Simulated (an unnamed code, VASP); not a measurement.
**ZrSe2 (1T-ZrSe2 monolayer) in two plane-wave programs**

Aim: how closely do two programs agree when they are given the same cell, functional and k mesh?

Calculated with the unnamed code; plane waves, with VASP 6.6.1 beside it; band structure at PBE with D3(BJ), spin-orbit coupling, single point at PBE with D3(BJ) and band structure at PBE with D3(BJ).

**1. The starting structure**

The cell holds 3 atoms: 1 Zr and 2 Se. Cell: a = 3.751 Å, b = 3.751 Å, c = 22.000 Å, α = 90.0°, β = 90.0°, γ = 120.0°. Vacuum lies along c.

**2. The unnamed code: band structure, PBE with D3(BJ), spin-orbit coupling**

The unnamed code runs on its fully relativistic PAW (standard-fr) files.

The same path points are solved in both programs, so levels can be compared one by one.

input.yaml reads:

```yaml
crystal:
  lattice:
    - [3.7511859214, 0.0, 0.0]
    - [-1.8755929607, 3.2486223022, 0.0]
    - [0.0, 0.0, 22.0]
  atoms:
    - { symbol: Zr, position: [0.0, 0.0, 0.5] }
    - { symbol: Se, position: [0.3333333333, 0.6666666667, 0.4274063467] }
    - { symbol: Se, position: [0.6666666667, 0.3333333333, 0.5725936533] }
hamiltonian:
  xc: pbe
  pseudopotentials: { kind: paw_fr }
  dispersion: d3bj
magnetization:
  noncollinear: true
  spin_orbit: true
kpoints:
  mp_grid: { grid: [9, 9, 1] }
  band_path:
    path:
      - [0.0, 0.0, 0.0]
      - [0.03846, 0.0, 0.0]
      - [0.07692, 0.0, 0.0]
      - [0.15385, 0.0, 0.0]
      - [0.19231, 0.0, 0.0]
      - [0.26923, 0.0, 0.0]
      - [0.30769, 0.0, 0.0]
      - [0.34615, 0.0, 0.0]
      - [0.42308, 0.0, 0.0]
      - [0.46154, 0.0, 0.0]
      - [0.5, 0.0, 0.0]
      - [0.48718, 0.02564, 0.0]
      - [0.47436, 0.05128, 0.0]
      - [0.44872, 0.10256, 0.0]
      - [0.4359, 0.12821, 0.0]
      - [0.41026, 0.17949, 0.0]
      - [0.39744, 0.20513, 0.0]
      - [0.37179, 0.25641, 0.0]
      - [0.35897, 0.28205, 0.0]
      - [0.34615, 0.30769, 0.0]
      - [0.33333, 0.33333, 0.0]
      - [0.30769, 0.30769, 0.0]
      - [0.25641, 0.25641, 0.0]
      - [0.23077, 0.23077, 0.0]
      - [0.20513, 0.20513, 0.0]
      - [0.15385, 0.15385, 0.0]
      - [0.12821, 0.12821, 0.0]
      - [0.07692, 0.07692, 0.0]
      - [0.05128, 0.05128, 0.0]
      - [0.0, 0.0, 0.0]
    npoints: 1
scf:
  occupations: { method: gaussian, width: 0.03 }
  n_extra_bands: 14
efield:
  axis: 3
  dipole_correction: true
  ramp_width: 0.04
output:
  forces: true
  eigenvalues: true
```

Command:

```console
dft run input.yaml --threads 4 --pin off --max-ram 9216MiB --backend cpu --events-out ev --progress --plain --runs-dir out
```

Numbers of over 12 decimals in the logs are rounded to 6 here.

The log of the run:

```text
scf.n_extra_bands = 14 over 44 filled bands (N_el = 44.0): the run solves 58 bands
Engine: dft, aarch64-unknown-linux-gnu
Pseudopotentials: kind: paw_fr
Pseudopotential: Zr, paw_fr, valence charge 12, recommended cutoff 420 eV (normal), Zr.paw#standard-fr
Pseudopotential: Se, paw_fr, valence charge 16, recommended cutoff 420 eV (normal), Se.paw#standard-fr
Functional definition: PBE
  parameter kappa = 0.804
  parameter beta = 0.066725
  exchange = pbe_x(kappa = kappa, mu = beta*pi^2/3)
  correlation = pbe_c(beta = beta)
non-collinear run that drives no moment, with spin-orbit: no starting moment large enough to seed its density (crystal.atoms[].spin), no starting occupations that ask for one, no magnetisation constraint and no magnetic field, so the semilocal B_xc is pinned to zero
Crystal: 3 atoms, lattice volume = 268.096 Å³
Basis set: ecut = 420 eV, 5269 PW (Γ), exchange–correlation on 54×54×300 points (8 copies of the dense FFT grid, shifted against one another)
Bands: 58, of which v1, the nominal top of the filled ones, is band 44 counted from 1 (43 counted from 0)
Symmetry: 6 space group operations + 6 with time reversal
k-points: 12 of 81 (time reversal used)
Projection manifold: j_resolved (fully-relativistic pseudo-atomic orbitals)
Non-local potential: Zr, projectors of the file, l = 0: 3, l = 1: 4, l = 2: 4, l = 3: 4
Non-local potential: Se, projectors of the file, l = 0: 2, l = 1: 4, l = 2: 6, l = 3: 2
PAW form: soft (Blöchl's): semilocal exchange-correlation on the pseudo side does not see the compensation charge
PAW one-centre angular grid: Zr, 590 points (default); XC on 64 Gauss nodes
PAW one-centre angular grid: Se, 590 points (default); XC on 96 Gauss nodes
Initial density: superposition of atomic densities (neutral atoms: chi_scale 0, normalization atom)
Initial wavefunctions: pseudopotential atomic-orbital guess
Functional: x = pbe(κ = 0.804, μ = 0.219515), c = pbe(β = 0.066725)
SCF iter   1: F=—  HF=-15128.541996 eV  |F-HF|=—  |Δ(HF+E_count)|=         —  Δρ=2.05e-2  dr2=1.73e0  dr2_m=0.00e0 (ungated)  ethr=3.10e-3  |M|=0.00e0 ∫|m|=0.00e0 μB  |m|>n=0.0e0 m-floor=0.0e0 τ_xc=0.0e0  β_m=0.30  p=0.000 e·Å  D=6.82e-14 V/Å  ΔV_dip=-0.00 eV  dr2_dipole=1.11e-7  V_vac-E_F(+/−)=6.46/6.46 eV  ⟨swp⟩=9.0  Hψ=3438  notcnv=0  defer=19
efield: sawtooth ramp at fractional position 0.9800 (placed from the atoms, in the widest stretch of the axis that holds none; the zero of the levels goes with the place), width 0.0400; the density the first Hamiltonian is built on has a dipole p = 0.000 e·Å; the dipole correction subtracts the counter field D = 6.82e-14 V/Å, which shifts the + side's vacuum level by -0.00 eV against the − side's; the planar-averaged density in the ramp window peaks in size at 6.4e-6 e/Å³
preconditioner: auto → Resta (q_TF=auto, 2.019 Å⁻¹)  ε∞=1.9  [insulator: Δε(μ)=0.815 eV  Ē_g=9.373 eV  σ=0.030 eV  W_gap=1.00  n_scr=44 (ndim 8)  ℏωp=9.1 eV  f_vac=0.687  D(μ)=0.00/eV (n_scr^D=0)  ε∞_Penn≈1.9  vacuum switching on, ρ_ref=6.4e-3 e/Å³]
spin=Noncollinear: Resta preconditioning applied to the charge; magnetization (m_x, m_y, m_z) channels mix plain (no charge-response kernel on spin).
SCF iter   2: F=—  HF=-15128.166482 eV  |F-HF|=—  |Δ(HF+E_count)|=   3.76e-1  Δρ=1.15e-2  dr2=4.91e-1  dr2_m=0.00e0 (ungated)  ethr=3.10e-3  |M|=0.00e0 ∫|m|=0.00e0 μB  |m|>n=0.0e0 m-floor=0.0e0 τ_xc=0.0e0  β_m=0.43  p=0.000 e·Å  D=6.15e-5 V/Å  ΔV_dip=-0.00 eV  dr2_dipole=3.21e-7  V_vac-E_F(+/−)=6.14/6.14 eV  ⟨swp⟩=2.4  Hψ=995  notcnv=0  defer=94
SCF iter   3: F=—  HF=-15128.060420 eV  |F-HF|=—  |Δ(HF+E_count)|=   1.06e-1  Δρ=5.16e-3  dr2=7.55e-2  dr2_m=0.00e0 (ungated)  ethr=1.12e-3  |M|=0.00e0 ∫|m|=0.00e0 μB  |m|>n=0.0e0 m-floor=0.0e0 τ_xc=0.0e0  β_m=0.44  p=-0.000 e·Å  D=-2.12e-4 V/Å  ΔV_dip=0.00 eV  dr2_dipole=3.54e-6  V_vac-E_F(+/−)=5.46/5.45 eV  ⟨swp⟩=2.0  Hψ=866  notcnv=0  defer=94
SCF iter   4: F=—  HF=-15128.055149 eV  |F-HF|=—  |Δ(HF+E_count)|=   5.27e-3  Δρ=2.29e-3  dr2=9.40e-3  dr2_m=0.00e0 (ungated)  ethr=1.72e-4  |M|=0.00e0 ∫|m|=0.00e0 μB  |m|>n=0.0e0 m-floor=0.0e0 τ_xc=0.0e0  β_m=0.61  p=0.000 e·Å  D=2.67e-4 V/Å  ΔV_dip=-0.01 eV  dr2_dipole=7.10e-6  V_vac-E_F(+/−)=5.35/5.35 eV  ⟨swp⟩=2.2  Hψ=824  notcnv=0  defer=94
SCF iter   5: F=—  HF=-15128.056582 eV  |F-HF|=—  |Δ(HF+E_count)|=   1.43e-3  Δρ=4.12e-4  dr2=1.63e-3  dr2_m=0.00e0 (ungated)  ethr=2.14e-5  |M|=0.00e0 ∫|m|=0.00e0 μB  |m|>n=0.0e0 m-floor=0.0e0 τ_xc=0.0e0  β_m=0.55  p=-0.002 e·Å  D=-1.51e-3 V/Å  ΔV_dip=0.03 eV  dr2_dipole=1.92e-4  V_vac-E_F(+/−)=5.25/5.22 eV  ⟨swp⟩=2.0  Hψ=868  notcnv=0  defer=94
SCF iter   6: F=—  HF=-15128.056557 eV  |F-HF|=—  |Δ(HF+E_count)|=   2.49e-5  Δρ=2.49e-4  dr2=1.04e-3  dr2_m=0.00e0 (ungated)  ethr=3.71e-6  |M|=0.00e0 ∫|m|=0.00e0 μB  |m|>n=0.0e0 m-floor=0.0e0 τ_xc=0.0e0  β_m=0.43  p=0.002 e·Å  D=1.68e-3 V/Å  ΔV_dip=-0.04 eV  dr2_dipole=2.47e-4  V_vac-E_F(+/−)=5.22/5.26 eV  ⟨swp⟩=2.1  Hψ=761  notcnv=0  defer=94
SCF iter   7: F=—  HF=-15128.056453 eV  |F-HF|=—  |Δ(HF+E_count)|=   1.05e-4  Δρ=1.19e-4  dr2=2.35e-5  dr2_m=0.00e0 (ungated)  ethr=2.36e-6  |M|=0.00e0 ∫|m|=0.00e0 μB  |m|>n=0.0e0 m-floor=0.0e0 τ_xc=0.0e0  β_m=0.64  p=0.000 e·Å  D=8.50e-5 V/Å  ΔV_dip=-0.00 eV  dr2_dipole=1.61e-7  V_vac-E_F(+/−)=5.24/5.24 eV  ⟨swp⟩=2.0  Hψ=702  notcnv=0  defer=94
SCF iter   8: F=—  HF=-15128.056494 eV  |F-HF|=—  |Δ(HF+E_count)|=   4.12e-5  Δρ=2.71e-5  dr2=5.53e-6  dr2_m=0.00e0 (ungated)  ethr=5.34e-8  |M|=0.00e0 ∫|m|=0.00e0 μB  |m|>n=0.0e0 m-floor=0.0e0 τ_xc=0.0e0  β_m=0.69  p=0.000 e·Å  D=8.27e-5 V/Å  ΔV_dip=-0.00 eV  dr2_dipole=7.85e-7  V_vac-E_F(+/−)=5.24/5.24 eV  ⟨swp⟩=2.0  Hψ=942  notcnv=0  defer=94
SCF iter   9: F=-15128.056494 eV  HF=-15128.056494 eV  |F-HF|=1.73e-8  |Δ(HF+E_count)|=   1.52e-7  Δρ=3.76e-6  dr2=4.31e-8  dr2_m=0.00e0 (ungated)  ethr=2.27e-10  |M|=0.00e0 ∫|m|=0.00e0 μB  |m|>n=0.0e0 m-floor=0.0e0 τ_xc=0.0e0  p=-0.000 e·Å  D=-4.64e-6 V/Å  ΔV_dip=0.00 eV  dr2_dipole=3.57e-11  V_vac-E_F(+/−)=5.24/5.24 eV  ⟨swp⟩=17.3  Hψ=4387  notcnv=0
SCF 1 converged in 9 iterations: F = -15128.056494 eV  dr2 = 4.31e-8
  greatest PAW one-centre occupation: 0.999 electrons in one spin orbital (limit 2), on the Se atom at site 1 (counted from 0), in its partial waves of l = 2
NSCF: frozen V_eff on 30 k-points
efield: sawtooth ramp at fractional position 0.9800 (kept from the solve that this one continues, or follows in the run), width 0.0400; the density the first Hamiltonian is built on has a dipole p = -0.000 e·Å; the dipole correction subtracts the counter field D = -4.64e-6 V/Å, which shifts the + side's vacuum level by +0.00 eV against the − side's; the planar-averaged density in the ramp window peaks in size at 6.2e-6 e/Å³
SCF converged after 9 iterations
Magnetization: |M| = 0.0000 μB,  M = (+0.0000, +0.0000, +0.0000) μB
Absolute magnetization: 0.0000 μB (∫|m|)
  site 0: m = (+0.0000, +0.0000, +0.0000) μB, |m| = 0.0000 μB  (R = 1.11 Å)
  site 1: m = (+0.0000, +0.0000, +0.0000) μB, |m| = 0.0000 μB  (R = 1.11 Å)
  site 2: m = (+0.0000, +0.0000, +0.0000) μB, |m| = 0.0000 μB  (R = 1.11 Å)
Free energy (F): -15128.056494 eV
Harris-Foulkes:  -15128.056494 eV  (|F-HF|=1.73e-8)
Internal energy: -15128.056494 eV  (E = F + TS)
E sigma→0 (E₀):  -15128.056494 eV
Fermi energy:    -1.138274 eV
Dipole field:    D = -0.000012 V/Å  (p = -0.000017 e·Å, saw-weighted, corrected)
Work function:   Φ+ = 5.2364 eV   Φ− = 5.2361 eV
Levels:          The Fermi level and band energies are counted from a zero that moves with the ramp; work functions are not
--- Per-component energies (eV) ---
  E_band       = -1341.555373
  E_kinetic    = 570.251247
  E_local      = -36995.068583  (includes V_loc(G=0)·N_el)
  E_nonlocal   = -1113.583440
  E_hartree    = 18113.071288
  E_xc         = -371.067889
  E_vxc        = -388.456555  (∫ρ·V_xc dr)
  E_paw        = -6776.924269  (= ΣΔE_a)
  E_vpaw       = 359.176482  (= ΣTr[D̂ρ^β])
  E_aug_tail   = -0.001163  (compensation charges beyond the density's cutoff)
  E_efield     = 0.000000  (sawtooth field / dipole correction)
  E_vefield    = 0.000000  (∫n·V_field dr)
  E_ewald      = 11446.086821
  E_disp       = -0.820506  (pairwise vdW)
  E_smearing   = -0.000000  (= −TS)
  E_closure    = -0.000000  (closes the sum)
  Σ components = -15128.056494   (vs F -15128.056494, Δ=0.00e0)
--- Forces (eV/Å), atoms counted from 1 ---
  atom   1  Zr    -0.00000000    -0.00000000    -0.00000282
  atom   2  Se     0.00000000    -0.00000000     0.01854423
  atom   3  Se     0.00000000     0.00000000    -0.01851963
  max |Σ_I F_I| component: 2.18e-5 eV/Å
--- Band table (eV; the first three rows and the last of 12) ---
  k-point 0: bands = [... 40 lower, -1.5388, -1.5388, -1.2496, -1.2496, -0.3161, -0.3161, -0.3077, -0.3077, ... 10 higher]
  k-point 1: bands = [... 40 lower, -2.2451, -2.2450, -1.7780, -1.7780, -0.2689, -0.2689, 0.1353, 0.1353, ... 10 higher]
  k-point 2: bands = [... 40 lower, -2.3837, -2.3837, -2.1567, -2.1567, -0.5467, -0.5467, 0.7034, 0.7034, ... 10 higher]
  k-point 11: bands = [... 40 lower, -3.6184, -3.6184, -3.4517, -3.4517, 0.4984, 0.4984, 0.9446, 0.9447, ... 10 higher]
```

It took 33 s on 4 threads of Arm Neoverse V1, shared host; peak memory 1.5 GiB.

In the SCF lines HF is the Harris–Foulkes energy and dr2 the Hartree energy of the density residual, in eV; the loop may stop once dr2 is under the threshold and the program's other checks hold. Hψ counts applications of the Hamiltonian.

**3. VASP: band structure, PBE with D3(BJ), spin-orbit coupling**

The same cell, functional, mesh and smearing now go to VASP, with its own data sets and cutoff.

Lines of VASP's logs that name or quote its potential files are left out.

INCAR reads:

```
SYSTEM = ZrSe2
PREC = Normal
ENCUT = 350
EDIFF = 1E-06
NELM = 120
ISMEAR = 0
SIGMA = 0.03
LREAL = .FALSE.
ALGO = Fast
GGA = PE
IVDW = 12
LNONCOLLINEAR = .TRUE.
MAGMOM = 0 0 0 0 0 0 0 0 0
NBANDS = 36
GGA_COMPAT = .FALSE.
LASPH = .TRUE.
LSORBIT = .TRUE.
LMAXMIX = 4
LWAVE = .FALSE.
LCHARG = .FALSE.
KPAR = 4
IDIPOL = 3
LDIPOL = .TRUE.
DIPOL = 0.5 0.5 0.5
```

POSCAR reads:

```
ZrSe2
1.0
    3.7511859214      0.0000000000      0.0000000000
   -1.8755929607      3.2486223022      0.0000000000
    0.0000000000      0.0000000000     22.0000000000
Zr Se
1 2
Direct
    0.0000000000      0.0000000000      0.5000000000
    0.3333333333      0.6666666667      0.4274063467
    0.6666666667      0.3333333333      0.5725936533
```

KPOINTS reads:

```
Automatic mesh
0
Gamma
9 9 1
0 0 0
```

KPOINTS_OPT reads:

```
Line mode
14
Line-mode
Reciprocal
  0.00000000   0.00000000   0.00000000 GAMMA
  0.50000000   0.00000000   0.00000000 M

  0.50000000   0.00000000   0.00000000 M
  0.33333333   0.33333333   0.00000000 K

  0.33333333   0.33333333   0.00000000 K
  0.00000000   0.00000000   0.00000000 GAMMA
```

Potentials, in the order of the species: Zr_sv and Se (PBE family, release 64).

Command:

```console
mpirun -np 4 vasp_ncl
```

The log of the run:

```text
[banner, memory and clock lines left out]
running    4 mpi-ranks, on    1 nodes
 distrk:  each k-point on    1 cores,    4 groups
 distr:  one band on    1 cores,    1 groups

 POSCAR found type information on POSCAR ZrSe
 POSCAR found :  2 types and       3 ions
 LDA part: xc-table for (Slater+PW92), standard interpolation
 POSCAR, INCAR and KPOINTS ok, starting setup
 FFT: planning ... GRIDC
 FFT: planning ... GRID_SOFT
 FFT: planning ... GRID
 WAVECAR not read
 entering main loop
       N       E                     dE             d eps       ncg     rms          rms(c)
DAV:   1     0.164653081499E+03    0.16465E+03   -0.83787E+03  1064   0.752E+02
DAV:   2    -0.472147638604E+00   -0.16513E+03   -0.15955E+03  1228   0.214E+02
DAV:   3    -0.201740807234E+02   -0.19702E+02   -0.19533E+02  1332   0.659E+01
DAV:   4    -0.212789205095E+02   -0.11048E+01   -0.10997E+01  1344   0.144E+01
DAV:   5    -0.213072519103E+02   -0.28331E-01   -0.28320E-01  1276   0.190E+00    0.137E+01
RMM:   6    -0.197210989219E+02    0.15862E+01   -0.31520E+00  1010   0.924E+00    0.563E+00
RMM:   7    -0.196864272170E+02    0.34672E-01   -0.93486E-01  1189   0.437E+00    0.191E+00
RMM:   8    -0.196819830129E+02    0.44442E-02   -0.20437E-01  1325   0.230E+00    0.793E-01
RMM:   9    -0.196853127782E+02   -0.33298E-02   -0.73299E-02  1471   0.108E+00    0.378E-01
RMM:  10    -0.196867634360E+02   -0.14507E-02   -0.28829E-02  1460   0.707E-01    0.246E-01
RMM:  11    -0.196874656694E+02   -0.70223E-03   -0.11765E-02  1370   0.594E-01    0.200E-01
RMM:  12    -0.196869270650E+02    0.53860E-03   -0.73742E-03  1372   0.416E-01    0.879E-02
RMM:  13    -0.196871537467E+02   -0.22668E-03   -0.27520E-03  1508   0.267E-01    0.379E-02
RMM:  14    -0.196874902973E+02   -0.33655E-03   -0.14441E-03  1565   0.158E-01    0.176E-02
RMM:  15    -0.196877460048E+02   -0.25571E-03   -0.55342E-04  1590   0.899E-02    0.873E-03
RMM:  16    -0.196878531937E+02   -0.10719E-03   -0.25219E-04  1569   0.588E-02    0.101E-02
WARNING in EDDRMM: call to ZHEGV failed, returncode =   6  3     15
RMM:  17    -0.196879662931E+02   -0.11310E-03   -0.99378E-05  1589   0.431E-02    0.522E-03
RMM:  18    -0.196880325050E+02   -0.66212E-04   -0.55528E-05  1498   0.288E-02    0.439E-03
RMM:  19    -0.196880604347E+02   -0.27930E-04   -0.23905E-05  1441   0.205E-02    0.299E-03
RMM:  20    -0.196880800097E+02   -0.19575E-04   -0.11424E-05  1356   0.147E-02    0.511E-03
RMM:  21    -0.196880899869E+02   -0.99773E-05   -0.59649E-06  1311   0.126E-02    0.416E-04
RMM:  22    -0.196880911000E+02   -0.11131E-05   -0.25532E-06  1057   0.811E-03    0.520E-04
RMM:  23    -0.196880917962E+02   -0.69619E-06   -0.14715E-06   967   0.661E-03
   1 F= -.20508512E+02 E0= -.20508512E+02  d E =-.545176E-09  mag=     0.0000    -0.0000     0.0000
 Start KPOINTS_OPT (optional k-point list driver)
k-point batch [1-12\42]
       N       E                     dE             ncg
DAV:   1    -0.274838138584E+04   -0.52835E+04     1112
DAV:   2    -0.460021042750E+04   -0.18518E+04     1172
DAV:   3    -0.483202308148E+04   -0.23181E+03     1332
DAV:   4    -0.484745435552E+04   -0.15431E+02     1392
DAV:   5    -0.484788875886E+04   -0.43440E+00     1288
DAV:   6    -0.484789413667E+04   -0.53778E-02     1216
DAV:   7    -0.484789429954E+04   -0.16287E-03     1348
DAV:   8    -0.484789430486E+04   -0.53206E-05     1132
DAV:   9    -0.484789430499E+04   -0.13095E-06      828
[...]
k-point batch [37-42\42]
       N       E                     dE             ncg
DAV:   1     0.168193088659E+04   -0.15141E+04      520
DAV:   2     0.600487027813E+03   -0.10814E+04      540
DAV:   3     0.459036368621E+03   -0.14145E+03      632
DAV:   4     0.446761009252E+03   -0.12275E+02      712
DAV:   5     0.446338584784E+03   -0.42242E+00      636
DAV:   6     0.446332082322E+03   -0.65025E-02      636
DAV:   7     0.446331911659E+03   -0.17066E-03      676
DAV:   8     0.446331906141E+03   -0.55181E-05      632
DAV:   9     0.446331905998E+03   -0.14303E-06      428
```

Hardware: 4 MPI ranks of Intel Xeon Platinum 8259CL at 2.50GHz (Skylake/Cascade Lake), shared host.

[end of part 1 of 2]

[Lines on the potential files, build, host, timing and source positions are cut from VASP's logs without a mark.]

[Logs are printed without paths, hosts, clocks, repeated set-up lines and the standing remarks that a program may print on its own settings, such as how far it seeks lower states.]

[Hosts, paths, dates, database ids (printed as entryN), source tags and the programs' standing remarks are cut or masked in the printed files.]
